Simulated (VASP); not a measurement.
Crystal: CsRe.

```
Cs Re
1.0
     0.00000    3.42230    3.42230
     3.42230    0.00000    3.42230
     3.42230    3.42230    0.00000
Cs Re
1 1
Direct
  0.25000 0.25000 0.25000
  0.50000 0.50000 0.50000
```

The cell was built by a generator and needn't be a form met in nature.

| Quantity | Value |
| --- | --- |
| Program | VASP 6.6.1 |
| Task | relaxation of cell and atoms |
| Functional | PBEsol |
| Potentials or basis | VASP PAW PBE potentials, release 64 (Cs_sv, Re) |
| Cutoff | 600 eV |
| k mesh | 7 × 7 × 7 |
| Occupations | fermi-dirac, width 0.05 eV |
| Spin | no spin polarisation |

At the start: pressure -2.9 GPa; volume 40.08 Å³/atom.

**Question.** Where does the relaxation end?

**Answer.** Over 8 steps the energy falls by 154.6 meV/atom and the volume is 30.22 Å³/atom (-24.6 %); space group F-43m (No. 216, to 0.05 Å).

Step by step:
```
step  energy change (eV)  largest force (eV/Å)  pressure (GPa)  volume (Å³)
   1              0.0000                0.0000           -2.94        80.17
   2             -0.1623                0.0000           -3.22        71.92
   3             -0.0389                0.0000           12.12        50.61
   4             -0.2726                0.0000           -2.09        65.58
   5             -0.3037                0.0000            0.99        58.59
   6             -0.3091                0.0000           -0.09        60.62
   7             -0.3091                0.0000            0.08        60.26
   8             -0.3091                0.0000           -0.01        60.44
```

Final structure:
```
CELL_PARAMETERS angstrom
0.00000 3.11486 3.11486
3.11486 0.00000 3.11486
3.11486 3.11486 0.00000
ATOMIC_POSITIONS crystal
Cs 0.25000 0.25000 0.25000
Re 0.50000 0.50000 0.50000
```

Caveat: the volume moved by over 15 % at a fixed basis, so the end points are rough; the PAW data sets were made with another functional, which shifts forces and pressure a little.

The PBEsol cell relaxation behind this (2 atoms in its input) took 5.8 min (wall time) on one MPI rank of Intel Xeon Platinum 8488C (Sapphire Rapids). The command was `mpirun -np 1 vasp_std > vasp.out`. The host was shared with other jobs.
